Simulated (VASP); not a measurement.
Band gaps of MgBr2 (space group P-3m1) from VASP (PAW), without and with spin-orbit coupling. Semilocal levels are at their own relaxed cell, hybrids and mBJ at PBE's; 0.00 means no gap at that level.

The cell of the LDA run:

```cif
data_Br2Mg
_chemical_formula_sum 'Mg1 Br2'
_space_group_name_H-M_alt 'P 1'
_space_group_IT_number 1
_cell_length_a 3.75800
_cell_length_b 3.75800
_cell_length_c 6.08050
_cell_angle_alpha 90.000
_cell_angle_beta 90.000
_cell_angle_gamma 120.000
loop_
_space_group_symop_operation_xyz
  'x, y, z'
loop_
_atom_site_label
_atom_site_type_symbol
_atom_site_fract_x
_atom_site_fract_y
_atom_site_fract_z
_atom_site_occupancy
Mg1 Mg 0.00000 0.00000 0.00000 1
Br1 Br 0.33333 0.66667 0.24526 1
Br2 Br 0.66667 0.33333 0.75474 1
```

```tsv
level	gap without SOC (eV)	gap with SOC (eV)	shift (eV)
LDA	4.17	…	…
```

Problem. Fill in the missing entries.

Solution. 
- LDA, gap with SOC (eV): 4.03
- LDA, shift (eV): -0.14

Only levels that ran to the end are used. Left out are those held back, those with too coarse a band path, GW runs whose mesh misses a band edge, hybrids' fits of cells that aren't cubic and levels without matching references; a question may draw on a part of the rest.

The structure comes from a computed database's MgBr2 entry (P-3m1); how it stands against other phases isn't given here. It was relaxed first, which changed the volume by -10 %. Symmetry was kept, so distortions that lower it aren't found.
